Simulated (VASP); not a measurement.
# MoW3Se8 (Pmm2) in VASP: single point with r2SCAN+rVV10

Aim: the single point of MoW3Se8 with r2SCAN+rVV10.

All numbers are computed with VASP 6.6.1; they aren't measurements. Logs are shortened: lines on timing, memory, paths and dates and some standing lists are left out, and cuts for length are marked.

## 1. The cell of the first run

It takes space group Pmm2 (No. 25, orthorhombic). The conventional cell has a = 3.301 Å, b = 13.134 Å, c = 5.719 Å, α = 90.00°, β = 90.00°, γ = 90.00°. W (site symmetry mm2) has 6 Se at 2.53 Å and 6 W at 3.30 Å within 3.4 Å. Within 3.4 Å of W (site symmetry mm2) lie 6 Se at 2.53 Å and 6 W at 3.30 Å. W (site symmetry mm2) has 6 Se at 2.52 to 2.53 Å and 4 Mo at 3.29 to 3.31 Å and 2 W at 3.30 Å within 3.4 Å. Mo (site symmetry mm2) has 6 Se at 2.53 Å and 4 W at 3.29 to 3.31 Å and 2 Mo at 3.30 Å within 3.4 Å. Within 3.4 Å of Se (site symmetry m) lie 3 W at 2.53 Å and 7 Se at 3.30 to 3.33 Å. Se (site symmetry m) has 1 W at 2.52 Å and 2 Mo at 2.53 Å and 7 Se at 3.30 to 3.33 Å within 3.4 Å. Se (site symmetry m) has 3 W at 2.53 Å and 7 Se at 3.30 to 3.33 Å within 3.4 Å. Within 3.4 Å of Se (site symmetry m) lie 2 W at 2.53 Å and 1 Mo at 2.53 Å and 7 Se at 3.30 to 3.32 Å.

## 2. Single point, r2SCAN+rVV10

The input, POSCAR:

```
MoW3Se8
1.0
    3.3012981059      0.0000000000      0.0000000000
    0.0000000000     13.1341178385      0.0000000000
    0.0000000000      0.0000000000      5.7193201052
W Mo Se
3 1 8
Direct
    0.0000000000      0.5000000000      0.8333272743
    0.5000000000      0.5000000000      0.3333401974
    0.0000000000      0.0000000000      0.1654795085
    0.5000000000      0.0000000000      0.6677671404
    0.5000000000      0.6267568948      0.6666528622
    0.0000000000      0.1266352865      0.8335371729
    0.5000000000      0.3732431052      0.6666528622
    0.0000000000      0.8733647135      0.8335371729
    0.0000000000      0.6267633589      0.1666324830
    0.5000000000      0.1263476320      0.3332204067
    0.0000000000      0.3732366411      0.1666324830
    0.5000000000      0.8736523680      0.3332204067
```

The input, INCAR.step1:

```
  ALGO = Normal
  EDIFF = 1E-5
  ENCUT = 550
  GGA = PE
  GGA_COMPAT = False
  ISMEAR = -1
  LASPH = True
  LCHARG = False
  LREAL = False
  LWAVE = True
  NBANDS = 64
  NELM = 120
  PREC = Accurate
  SIGMA = 0.02
```

The input, INCAR.step2:

```
  ALGO = Normal
  BPARAM = 11.95
  CPARAM = 0.0093
  EDIFF = 1E-6
  ENCUT = 550
  GGA_COMPAT = False
  ISIF = 2
  ISMEAR = -1
  ISTART = 1
  IVDW_NL = 2
  LASPH = True
  LCHARG = False
  LMIXTAU = True
  LREAL = False
  LUSE_VDW = True
  LWAVE = False
  METAGGA = R2SCAN
  NBANDS = 64
  NELM = 120
  PREC = Accurate
  SIGMA = 0.02
```

The input, KPOINTS:

```
k-points
0
Gamma
  8 2 4
```

Potentials or basis: VASP PAW PBE potentials, release 64 (W_sv, Mo_sv, Se).

Run with:

```console
$ cat potpaw_PBE.64/W_sv/POTCAR potpaw_PBE.64/Mo_sv/POTCAR potpaw_PBE.64/Se/POTCAR > POTCAR
$ cp INCAR.step1 INCAR
$ mpirun -np 1 vasp_std > vasp.out
$ cp INCAR.step2 INCAR
$ mpirun -np 1 vasp_std > vasp.out
```

OUTCAR:

```text
BPARAM = 11.95
   EDIFF = 1E-6
   ENCUT = 550
   ISIF = 2
   ISMEAR = -1
   ISTART = 1
   IVDW_NL = 2
   LASPH = True
   LREAL = False
   METAGGA = R2SCAN
   NELM = 120
   PREC = Accurate

 ion  position               nearest neighbor table
   1  0.000  0.500  0.833-   5 2.53   7 2.53   5 2.53   7 2.53   9 2.53  11 2.53   2 3.30   2 3.30
                             2 3.30   2 3.30
   2  0.500  0.500  0.333-   9 2.53  11 2.53   9 2.53  11 2.53   5 2.53   7 2.53   1 3.30   1 3.30
                             1 3.30   1 3.30
   3  0.000  0.000  0.165-   6 2.52   8 2.52  10 2.53  12 2.53  10 2.53  12 2.53   4 3.29   4 3.29
                             4 3.31   4 3.31
   4  0.500  0.000  0.668-   6 2.53   8 2.53   6 2.53   8 2.53  10 2.53  12 2.53   3 3.29   3 3.29
                             3 3.31   3 3.31
   5  0.500  0.627  0.667-   1 2.53   1 2.53   2 2.53
   6  0.000  0.127  0.834-   3 2.52   4 2.53   4 2.53
   7  0.500  0.373  0.667-   1 2.53   1 2.53   2 2.53
   8  0.000  0.873  0.834-   3 2.52   4 2.53   4 2.53
   9  0.000  0.627  0.167-   2 2.53   2 2.53   1 2.53
  10  0.500  0.126  0.333-   3 2.53   3 2.53   4 2.53
  11  0.000  0.373  0.167-   2 2.53   2 2.53   1 2.53
  12  0.500  0.874  0.333-   3 2.53   3 2.53   4 2.53

  LATTYP: Found a simple orthorhombic cell.
 ALAT       =     3.3012981059
 B/A-ratio  =     1.7324458203
 C/A-ratio  =     3.9784707158

  Lattice vectors:

 A1 = (  -3.3012981059,   0.0000000000,   0.0000000000)
 A2 = (   0.0000000000,   0.0000000000,   5.7193201052)
 A3 = (   0.0000000000,  13.1341178385,   0.0000000000)

Analysis of symmetry for initial positions (statically):
=====================================================================
 Subroutine PRICEL returns:
 Original cell was already a primitive cell.

 Routine SETGRP: Setting up the symmetry group for a
 simple orthorhombic supercell.

 Subroutine GETGRP returns: Found  4 space group operations
 (whereof  4 operations were pure point group operations)
 out of a pool of  8 trial point group operations.

The static configuration has the point symmetry C_2v.

Analysis of symmetry for dynamics (positions and initial velocities):
=====================================================================
 Subroutine PRICEL returns:
 Original cell was already a primitive cell.

 Routine SETGRP: Setting up the symmetry group for a
 simple orthorhombic supercell.

 Subroutine GETGRP returns: Found  4 space group operations
 (whereof  4 operations were pure point group operations)
 out of a pool of  8 trial point group operations.

The dynamic configuration has the point symmetry C_2v.

 Subroutine INISYM returns: Found  4 space group operations
 (whereof  4 operations are pure point group operations),
 and found     1 'primitive' translations

----------------------------------------------------------------------------------------

                                     Primitive cell

  volume of cell :     247.9877

  direct lattice vectors                    reciprocal lattice vectors
     3.301298106  0.000000000  0.000000000     0.302911148  0.000000000  0.000000000
     0.000000000 13.134117838  0.000000000     0.000000000  0.076137584  0.000000000
     0.000000000  0.000000000  5.719320105     0.000000000  0.000000000  0.174845957

  length of vectors
     3.301298106 13.134117838  5.719320105     0.302911148  0.076137584  0.174845957

  position of ions in fractional coordinates (direct lattice)
     0.000000000  0.500000000  0.833327274
     0.500000000  0.500000000  0.333340197
     0.000000000  0.000000000  0.165479508
     0.500000000  0.000000000  0.667767140
     0.500000000  0.626756895  0.666652862
     0.000000000  0.126635286  0.833537173
     0.500000000  0.373243105  0.666652862
     0.000000000  0.873364714  0.833537173
     0.000000000  0.626763359  0.166632483
     0.500000000  0.126347632  0.333220407
     0.000000000  0.373236641  0.166632483
     0.500000000  0.873652368  0.333220407

  ion indices of the primitive-cell ions
   primitive index   ion index
                 1           1
                 2           2
                 3           3
                 4           4
                 5           5
                 6           6
                 7           7
                 8           8
                 9           9
                10          10
                11          11
                12          12

----------------------------------------------------------------------------------------

 KPOINTS: k-points

Automatic generation of k-mesh.
 Grid dimensions read from file:
 generate k-points for:    8    2    4

 Generating k-lattice:

  Cartesian coordinates                     Fractional coordinates (reciprocal lattice)
     0.037863894  0.000000000  0.000000000     0.125000000  0.000000000  0.000000000
     0.000000000  0.038068792  0.000000000     0.000000000  0.500000000  0.000000000
     0.000000000  0.000000000  0.043711489     0.000000000  0.000000000  0.250000000

  Length of vectors
     0.037863894  0.038068792  0.043711489

  Shift w.r.t. Gamma in fractional coordinates (k-lattice)
     0.000000000  0.000000000  0.000000000

 Subroutine IBZKPT returns following result:
 ===========================================

 Found     30 irreducible k-points:

 Following reciprocal coordinates:
            Coordinates               Weight
  0.000000  0.000000  0.000000      1.000000
  0.125000  0.000000  0.000000      2.000000
  0.250000  0.000000  0.000000      2.000000
  0.375000  0.000000  0.000000      2.000000
  0.500000  0.000000  0.000000      1.000000
  0.000000  0.500000  0.000000      1.000000
[... 16 lines left out ...]
  0.250000  0.000000  0.500000      2.000000
  0.375000  0.000000  0.500000      2.000000
 [... further k-points ...]
   k-points           NKPTS =     30   k-points in BZ     NKDIM =     30   number of bands    NBANDS=     64
   number of dos      NEDOS =    301   number of ions     NIONS =     12
   total plane-waves  NPLWV = 134400
   dimension x,y,z NGX =    28 NGY =  100 NGZ =   48
   dimension x,y,z NGXF=    56 NGYF=  200 NGZF=   96
   ions per type =               3   1   8
   NGX,Y,Z   is equivalent  to a cutoff of  14.10, 12.66, 13.95 a.u.
   NGXF,Y,Z  is equivalent  to a cutoff of  28.20, 25.32, 27.90 a.u.
 SYSTEM =  unknown system
   PREC   = accura    normal or accurate (medium, high low for compatibility)
   ISTART =      1    job   : 0-new  1-cont  2-samecut
   ICHARG =      0    charge: 1-file 2-atom 10-const
   ISPIN  =      1    spin polarized calculation?
   LNONCOLLINEAR =      F non collinear calculations
   LSORBIT =      F    spin-orbit coupling
   LASPH  =      T    aspherical Exc in radial PAW
   ENCUT  =  550.0 eV  40.42 Ry    6.36 a.u.   6.31 25.12 10.94*2*pi/ulx,y,z
   NELM   =    120;   NELMIN=  2; NELMDL=  0     # of ELM steps
   EDIFF  = 0.1E-05   stopping-criterion for ELM
   LREAL  =      F    real-space projection
   EDIFFG = 0.1E-04   stopping-criterion for IOM
   NSW    =      0    number of steps for IOM
   IBRION =     -1    ionic relax: 0-MD 1-quasi-New 2-CG
   NFREE  =      0    steps in history (QN), initial steepest desc. (CG)
   ISIF   =      2    stress and relaxation
   ISYM   =      2    0-nonsym 1-usesym 2-fastsym
   POTIM  = 0.5000    time-step for ionic-motion
   TEBEG  =    0.0;   TEEND  =   0.0 temperature during run
   PSTRESS=    0.0 pullay stress
   NELECT =     104.0000    total number of electrons
   NUPDOWN=      -1.0000    fix difference up-down
   EMIN   =  10.00;   EMAX   =-10.00  energy-range for DOS
   EFERMI =   0.00;   METHOD = LEGACY
   ISMEAR =    -1;   SIGMA  =   0.02  broadening in eV -4-tet -1-fermi 0-gaus
   EFERMI_NEDOS =   21; number of points for ismear=-14 and -15
   IALGO  =     38    algorithm
   IMIX   =      4    mixing-type and parameters
     AMIX     =   0.40;   BMIX     =  1.00
     AMIX_MAG =   1.60;   BMIX_MAG =  1.00
  volume/ion in A,a.u.               =      20.67       139.46
  Fermi-wavevector in a.u.,A,eV,Ry     =   1.225394  2.315660 20.430395  1.501592
  Thomas-Fermi vector in A             =   2.360434
   LORBIT       =      0    0 simple, 1 ext, 2 COOP (PROOUT), +10 PAW based schemes
   METAGGA = R2SCAN    functional components
   LHFCALC =     F    Hartree Fock is set to
   AEXX    =    0.0000 exact exchange contribution
   IVDW_NL    =     2    kernel type
   BPARAM     =11.9500
   IVDW    =     0    specifies the selected vdW correction
   LEPSILON=     F    determine dielectric tensor
   LRPA    =     F    only Hartree local field effects (RPA)
 non-spin polarized calculation
  energy-cutoff  :      550.00
  volume of cell :      247.99
 maximum number of plane-waves:      7286
 NGX is ok and might be reduce to    28
   NGX = 13   NGY = 51   NGZ = 21

 number of electron     103.9999996 magnetization

 Free energy of the ion-electron system (eV)
  ---------------------------------------------------
  ext. energy  EPLUGINS =         0.00000000
  ---------------------------------------------------
  free energy    TOTEN  =      -300.27693226 eV

  energy without entropy =     -300.27693226  energy(sigma->0) =     -300.27693226

 E-fermi :   6.2861     XC(G=0): -11.2896

 val. band max:        5.8871710445   @ k =   0.0000   0.0000   0.0000
 cond. band min:       6.9653804175   @ k =   0.3750   0.0000   0.0000
 fundamental gap:      1.0782093730
 Fermi energy:         6.2861403628

 k-point     1 :       0.0000    0.0000    0.0000
  band No.  band energies     occupation
      1     -70.4429      2.00000
      2     -70.3825      2.00000
      3     -70.3711      2.00000
      4     -57.2831      2.00000
      5     -34.0968      2.00000
      6     -34.0499      2.00000
[... 1597 lines left out ...]
     63       9.4440      0.00000
     64       9.7812      0.00000

 [... further k-points ...]

------------------------ aborting loop because EDIFF is reached ----------------------------------------

  FORCE on cell =-STRESS in cart. coord.  units (eV):
  Direction    XX          YY          ZZ          XY          YZ          ZX
  --------------------------------------------------------------------------------------
  -------------------------------------------------------------------------------------
  Total        0.9651204      1.0425800      0.9674226      0.0000000      0.0000000      0.0000000
  in kB        6.2353670      6.7358111      6.2502410      0.0000000      0.0000000      0.0000000
  external PRESSURE =       6.4071397 kB  Pullay stress =       0.0000000 kB

 VOLUME and BASIS-vectors are now :
 -----------------------------------------------------------------------------
  energy-cutoff  :      550.00
  volume of cell :      247.99
      direct lattice vectors                 reciprocal lattice vectors
     3.301298106  0.000000000  0.000000000     0.302911148  0.000000000  0.000000000
     0.000000000 13.134117838  0.000000000     0.000000000  0.076137584  0.000000000
     0.000000000  0.000000000  5.719320105     0.000000000  0.000000000  0.174845957

 POSITION                                       TOTAL-FORCE (eV/Angst)
 -----------------------------------------------------------------------------------
      0.00000      6.56706      4.76607         0.000000      0.000000      0.000079
      1.65065      6.56706      1.90648         0.000000      0.000000      0.000115
      0.00000      0.00000      0.94643         0.000000      0.000000      0.001285
      1.65065      0.00000      3.81917         0.000000      0.000000     -0.000770
      1.65065      8.23190      3.81280        -0.000000      0.073892     -0.000152
      0.00000      1.66324      4.76727         0.000000      0.063079     -0.006670
      1.65065      4.90222      3.81280         0.000000     -0.073892     -0.000152
      0.00000     11.47088      4.76727         0.000000     -0.063079     -0.006670
      0.00000      8.23198      0.95302         0.000000      0.073947      0.000041
      1.65065      1.65946      1.90579         0.000000      0.067844      0.006427
      0.00000      4.90213      0.95302         0.000000     -0.073947      0.000041
      1.65065     11.47465      1.90579         0.000000     -0.067844      0.006427
 -----------------------------------------------------------------------------------
    total drift:                                0.000000      0.000000     -0.000093

  FREE ENERGIE OF THE ION-ELECTRON SYSTEM (eV)
  ---------------------------------------------------
  free  energy   TOTEN  =      -300.2769322561 eV

  energy  without entropy=     -300.2769322561  energy(sigma->0) =     -300.27693226
```

It took 83 min on 1 thread of Intel Xeon 8259CL, shared host; peak memory 1.1 GiB.

What came out:

```yaml
Free_energy: -300.2769 eV
Pressure: 0.6 GPa
Largest_force: 0.074 eV/Å
Band_gap_on_the_k_mesh: 1.08 eV (least direct gap 1.39 eV)
```

Forces in eV/Å, atoms in the order of the input:
```
W    0.000  0.000  0.000
W    0.000  0.000  0.000
W    0.000  0.000  0.001
Mo   0.000  0.000 -0.001
Se   0.000  0.074  0.000
Se   0.000  0.063 -0.007
Se   0.000 -0.074  0.000
Se   0.000 -0.063 -0.007
Se   0.000  0.074  0.000
Se   0.000  0.068  0.006
Se   0.000 -0.074  0.000
Se   0.000 -0.068  0.006
```

Levels at points of the mesh, in eV from the valence-band top:
```
           k point  band 48  band 49  band 50  band 51  band 52  band 53  band 54  band 55  band 56  band 57
(0.00, 0.00, 0.00)    -1.27    -1.25    -1.21    -1.05     0.00     1.85     2.24     2.26     2.63     2.64
(0.50, 0.00, 0.00)    -2.13    -0.96    -0.92    -0.82    -0.80     1.42     1.51     1.94     2.15     2.17
(0.00, 0.50, 0.00)    -1.36    -1.33    -1.30    -0.28    -0.20     1.85     2.25     2.31     2.61     2.64
(0.50, 0.50, 0.00)    -2.29    -0.93    -0.86    -0.85    -0.85     1.58     1.74     1.80     1.85     2.10
(0.00, 0.00, 0.50)    -1.55    -1.35    -1.32    -1.23    -1.20     1.38     1.50     1.86     2.15     2.25
(0.50, 0.00, 0.50)    -1.40    -1.32    -1.29    -1.22    -1.18     1.69     1.97     2.15     2.26     2.26
(0.00, 0.50, 0.50)    -1.96    -1.27    -1.22    -1.22    -1.22     1.65     1.81     1.86     1.88     1.90
(0.50, 0.50, 0.50)    -1.37    -1.36    -1.36    -1.27    -1.20     1.69     1.97     2.21     2.25     2.25
```

Caveat: the PAW data sets were made with another functional, which shifts forces and pressure a little; spin-orbit coupling is left out, which moves the levels of the heavy elements.
